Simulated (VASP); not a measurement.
# TiPb (Fm-3m) in VASP: notebook, part 2 of 2

VASP 6.6.1. Earlier steps stand in the parts before.

### Step 3. Single point, PBE

This run uses another cell than the first one, of 23.88 Å³/atom, 1.020 times its volume.

INCAR reads:

```
SYSTEM = TiPb
PREC = Accurate
ENCUT = 500
EDIFF = 1E-6
ISMEAR = 0
SIGMA = 0.1
LREAL = .FALSE.
LASPH = .TRUE.
NELM = 120
ALGO = Normal
ISIF = 2
LWAVE = .FALSE.
LCHARG = .FALSE.
GGA = PE
NBANDS = 20
GGA_COMPAT = .FALSE.
```

KPOINTS reads:

```
regular mesh
0
G
  5 5 5
  0 0 0
```

POSCAR reads:

```
TiPb
1.0
    0.0000000000      2.8797832493      2.8797832493
    2.8797832493      0.0000000000      2.8797832493
    2.8797832493      2.8797832493      0.0000000000
Ti Pb
1 1
Direct
    0.0000000000      0.0000000000      0.0000000000
    0.5000000000      0.5000000000      0.5000000000
```

Potentials or basis: VASP PAW PBE potentials, release 64 (Ti_sv, Pb_d).

The run is started by

```bash
> cat potpaw_PBE.64/Ti_sv/POTCAR potpaw_PBE.64/Pb_d/POTCAR > POTCAR
> mpirun -np 1 vasp_std > vasp.out
```

OUTCAR:

```text
SYSTEM = TiPb
   PREC = Accurate
   ENCUT = 500
   EDIFF = 1E-6
   ISMEAR = 0
   LREAL = .FALSE.
   LASPH = .TRUE.
   NELM = 120
   ISIF = 2
   GGA = PE

 ion  position               nearest neighbor table
   1  0.000  0.000  0.000-   2 2.88   2 2.88   2 2.88   2 2.88   2 2.88   2 2.88
   2  0.500  0.500  0.500-   1 2.88   1 2.88   1 2.88   1 2.88   1 2.88   1 2.88

  LATTYP: Found a face centered cubic cell.
 ALAT       =     5.7595664986

  Lattice vectors:

 A1 = (   0.0000000000,   2.8797832493,   2.8797832493)
 A2 = (   2.8797832493,   0.0000000000,   2.8797832493)
 A3 = (   2.8797832493,   2.8797832493,   0.0000000000)

Analysis of symmetry for initial positions (statically):
=====================================================================
 Subroutine PRICEL returns:
 Original cell was already a primitive cell.

 Routine SETGRP: Setting up the symmetry group for a
 face centered cubic supercell.

 Subroutine GETGRP returns: Found 48 space group operations
 (whereof 48 operations were pure point group operations)
 out of a pool of 48 trial point group operations.

The static configuration has the point symmetry O_h .

Analysis of symmetry for dynamics (positions and initial velocities):
=====================================================================
 Subroutine PRICEL returns:
 Original cell was already a primitive cell.

 Routine SETGRP: Setting up the symmetry group for a
 face centered cubic supercell.

 Subroutine GETGRP returns: Found 48 space group operations
 (whereof 48 operations were pure point group operations)
 out of a pool of 48 trial point group operations.

The dynamic configuration has the point symmetry O_h .

 Subroutine INISYM returns: Found 48 space group operations
 (whereof 48 operations are pure point group operations),
 and found     1 'primitive' translations

----------------------------------------------------------------------------------------

[... 93 lines left out ...]
   EFERMI_NEDOS =   21; number of points for ismear=-14 and -15
   IALGO  =     38    algorithm
   IMIX   =      4    mixing-type and parameters
     AMIX     =   0.40;   BMIX     =  1.00
     AMIX_MAG =   1.60;   BMIX_MAG =  1.00
  volume/ion in A,a.u.               =      23.88       161.17
  Fermi-wavevector in a.u.,A,eV,Ry     =   1.336686  2.525971 24.309939  1.786730
  Thomas-Fermi vector in A             =   2.465294
   LORBIT       =      0    0 simple, 1 ext, 2 COOP (PROOUT), +10 PAW based schemes
   GGA     = PE    functional components
   LHFCALC =     F    Hartree Fock is set to
   AEXX    =    0.0000 exact exchange contribution
   IVDW    =     0    specifies the selected vdW correction
   LEPSILON=     F    determine dielectric tensor
   LRPA    =     F    only Hartree local field effects (RPA)
 non-spin polarized calculation
 Gauss-broadening in eV      SIGMA  =   0.10
  energy-cutoff  :      500.00
  volume of cell :       47.76
 maximum number of plane-waves:      1243
 NGX is ok and might be reduce to    30
   NGX = 15   NGY = 15   NGZ = 15

 number of electron      25.9999989 magnetization

 Free energy of the ion-electron system (eV)
  ---------------------------------------------------
  ext. energy  EPLUGINS =         0.00000000
  ---------------------------------------------------
  free energy    TOTEN  =       -10.91915258 eV

  energy without entropy =      -10.91028474  energy(sigma->0) =      -10.91471866

 E-fermi :   7.5663     XC(G=0): -10.6364

 val. band max:        7.4943689801   @ k =   0.2000   0.2000   0.0000
 cond. band min:       7.5818105162   @ k =   0.4000   0.4000   0.0000
 fundamental gap:      0.0874415361
 Fermi energy:         7.5662665282

 k-point     1 :       0.0000    0.0000    0.0000
  band No.  band energies     occupation
      1     -49.8976      2.00000
      2     -26.1612      2.00000
      3     -26.1612      2.00000
      4     -26.1612      2.00000
      5      -9.0177      2.00000
      6      -9.0177      2.00000
[... 219 lines left out ...]
     19      14.8011      0.00000
     20      16.1698      0.00000

------------------------ aborting loop because EDIFF is reached ----------------------------------------

  FORCE on cell =-STRESS in cart. coord.  units (eV):
  Direction    XX          YY          ZZ          XY          YZ          ZX
  --------------------------------------------------------------------------------------
  -------------------------------------------------------------------------------------
  Total       -0.4425563     -0.4425563     -0.4425563     -0.0000000      0.0000000     -0.0000000
  in kB      -14.8446399    -14.8446399    -14.8446399     -0.0000000      0.0000000     -0.0000000
  external PRESSURE =     -14.8446399 kB  Pullay stress =       0.0000000 kB

 VOLUME and BASIS-vectors are now :
 -----------------------------------------------------------------------------
  energy-cutoff  :      500.00
  volume of cell :       47.76
      direct lattice vectors                 reciprocal lattice vectors
     0.000000000  2.879783249  2.879783249    -0.173624178  0.173624178  0.173624178
     2.879783249  0.000000000  2.879783249     0.173624178 -0.173624178  0.173624178
     2.879783249  2.879783249  0.000000000     0.173624178  0.173624178 -0.173624178

 POSITION                                       TOTAL-FORCE (eV/Angst)
 -----------------------------------------------------------------------------------
      0.00000      0.00000      0.00000         0.000000      0.000000      0.000000
      2.87978      2.87978      2.87978         0.000000     -0.000000     -0.000000
 -----------------------------------------------------------------------------------
    total drift:                                0.000000      0.000000      0.000000

  FREE ENERGIE OF THE ION-ELECTRON SYSTEM (eV)
  ---------------------------------------------------
  free  energy   TOTEN  =       -10.9191525777 eV

  energy  without entropy=      -10.9102847394  energy(sigma->0) =      -10.91471866
```

OSZICAR:

```text
N       E                     dE             d eps       ncg     rms          rms(c)
DAV:   1     0.279967594918E+03    0.27997E+03   -0.13154E+04   400   0.151E+03
DAV:   2     0.700710376205E+01   -0.27296E+03   -0.26715E+03   400   0.424E+02
DAV:   3    -0.120409432376E+02   -0.19048E+02   -0.18678E+02   548   0.127E+02
DAV:   4    -0.129576537750E+02   -0.91671E+00   -0.90967E+00   576   0.221E+01
DAV:   5    -0.129783638005E+02   -0.20710E-01   -0.20703E-01   516   0.339E+00    0.932E+00
DAV:   6    -0.114724620649E+02    0.15059E+01   -0.11545E+01   436   0.275E+01    0.566E+00
DAV:   7    -0.109494020688E+02    0.52306E+00   -0.38959E+00   436   0.179E+01    0.193E+00
DAV:   8    -0.109371657345E+02    0.12236E-01   -0.35370E-01   460   0.587E+00    0.116E+00
DAV:   9    -0.109206513065E+02    0.16514E-01   -0.12589E-01   432   0.329E+00    0.433E-01
DAV:  10    -0.109191815313E+02    0.14698E-02   -0.11396E-02   516   0.103E+00    0.582E-02
DAV:  11    -0.109191577544E+02    0.23777E-04   -0.60436E-04   508   0.208E-01    0.266E-02
DAV:  12    -0.109191522094E+02    0.55450E-05   -0.57765E-05   520   0.604E-02    0.632E-03
DAV:  13    -0.109191525777E+02   -0.36827E-06   -0.34920E-06   496   0.144E-02
   1 F= -.10919153E+02 E0= -.10914719E+02  d E =-.886784E-02
```

stdout:

```text
POSCAR found type information on POSCAR TiPb
 POSCAR found :  2 types and       2 ions
 scaLAPACK will be used
 LDA part: xc-table for (Slater+PW92), standard interpolation
 POSCAR, INCAR and KPOINTS ok, starting setup
 FFT: planning ... GRIDC
 FFT: planning ... GRID_SOFT
 FFT: planning ... GRID
 WAVECAR not read
 entering main loop
```

Wall time 8.8 s (1 thread of AMD EPYC 7R43 (Zen 3), shared host); peak memory 0.14 GiB.

Results:

| Item | Value |
| --- | --- |
| Free energy | -10.9192 eV |
| Pressure | -1.5 GPa |
| Band gap on the k mesh | zero (band 13 reaches 7.75 eV, above the bottom of band 14 at 7.49 eV) |

Levels at points of the mesh, in eV from the Fermi level:
```tsv
k point	band 11	band 12	band 13	band 14	band 15	band 16
(0.00, 0.00, 0.00)	0.19	0.19	0.19	0.56	0.56	3.29
```

Caveat: the k points lie up to 0.38 Å⁻¹ apart; spin-orbit coupling is left out, which moves the levels of the heavy elements.

### Step 4. Relaxation of cell and atoms, PBE

This run uses another cell than the first one, of 21.95 Å³/atom, 0.938 times its volume.

INCAR reads:

```
ALGO     = Normal         # electronic algorithm
EDIFF    = 1E-7           # SCF threshold, eV
EDIFFG   = -0.02          # ionic threshold
ENCUT    = 500            # plane-wave cutoff, eV
GGA      = PE             # functional
GGA_COMPAT= False        
IBRION   = 2              # ionic algorithm
ISIF     = 3              # what is computed and relaxed
ISMEAR   = 0              # smearing method
LASPH    = True           # aspherical terms in the spheres
LCHARG   = False          # write CHGCAR
LREAL    = False          # projectors in reciprocal space
LWAVE    = False          # write WAVECAR
NELM     = 120            # most SCF steps
NELMIN   = 4            
NSW      = 80             # ionic steps
PREC     = Accurate       # precision mode
SIGMA    = 0.1            # smearing width, eV
```

KPOINTS reads:

```
k-points
0
Gamma
  5 5 5
```

POSCAR reads:

```
TiPb
1.0
    0.0000000000      2.8000000000      2.8000000000
    2.8000000000      0.0000000000      2.8000000000
    2.8000000000      2.8000000000      0.0000000000
Ti Pb
1 1
Direct
    0.0000000000      0.0000000000      0.0000000000
    0.5000000000      0.5000000000      0.5000000000
```

The run is started by

```bash
> cat potpaw_PBE.64/Ti_sv/POTCAR potpaw_PBE.64/Pb_d/POTCAR > POTCAR
> mpirun -np 1 vasp_std > vasp.out
```

It took 26 s on 1 thread of AMD EPYC 7R43 (Zen 3), shared host; peak memory 0.14 GiB.

It converged, with:

| Item | Value |
| --- | --- |
| Free energy | -10.9220 eV |
| Relaxed volume | 23.39 Å³/atom |
| Relaxed cell | a = 4.044 Å, b = 4.044 Å, c = 4.044 Å, α = 60.00°, β = 60.00°, γ = 60.00° |
| Space group after relaxing (to 0.05 Å) | Fm-3m (No. 225) |
| Energy gained by relaxing | 23.3 meV/atom |
| Ionic steps | 3 |
| Pressure after relaxing | 0.0 GPa |
| Band gap on the k mesh | zero (band 13 reaches 7.99 eV, above the bottom of band 14 at 7.72 eV) |

The path:
| step | energy change (eV) | largest force (eV/Å) | pressure (GPa) | volume (Å³) |
| --- | --- | --- | --- | --- |
| 1 | 0.0000 | 0.0000 | 5.53 | 43.90 |
| 2 | -0.0254 | 0.0000 | -3.04 | 48.89 |
| 3 | -0.0465 | 0.0000 | -0.01 | 46.77 |

Final structure:
```
Ti Pb
1.0
     0.00000    2.85969    2.85969
     2.85969    0.00000    2.85969
     2.85969    2.85969    0.00000
Ti Pb
1 1
Direct
  0.00000 0.00000 0.00000
  0.50000 0.50000 0.50000
```

Levels at points of the mesh, in eV from the Fermi level:
| k point | band 11 | band 12 | band 13 | band 14 | band 15 | band 16 |
| --- | --- | --- | --- | --- | --- | --- |
| (0.00, 0.00, 0.00) | 0.19 | 0.19 | 0.19 | 0.59 | 0.59 | 3.37 |

Caveat: the k points lie up to 0.38 Å⁻¹ apart in the final cell; spin-orbit coupling is left out, which moves the levels of the heavy elements.

### Step 5. The runs side by side

```csv
task,cell,gap on the mesh (eV),pressure (GPa)
single point,"a = 4.046 Å, angles 60.0°, 2 atoms",none,0.0
single point,"a = 4.073 Å, angles 60.0°, 2 atoms",none,-1.5
relaxation of cell and atoms,"relaxed from a = 3.960 Å, angles 60.0°, 2 atoms",none,0.0
```

Alike in all rows: level PBE; potentials or basis VASP PAW PBE potentials, release 64 (Ti_sv, Pb_d); no spin polarisation; k mesh 5 × 5 × 5; cutoff (eV) 500; smearing gaussian 0.1 eV.

Caveats: all runs use coarse meshes; spin-orbit coupling is left out, which moves the levels of the heavy elements.

Absolute energies hang on the potentials; compare differences alone.
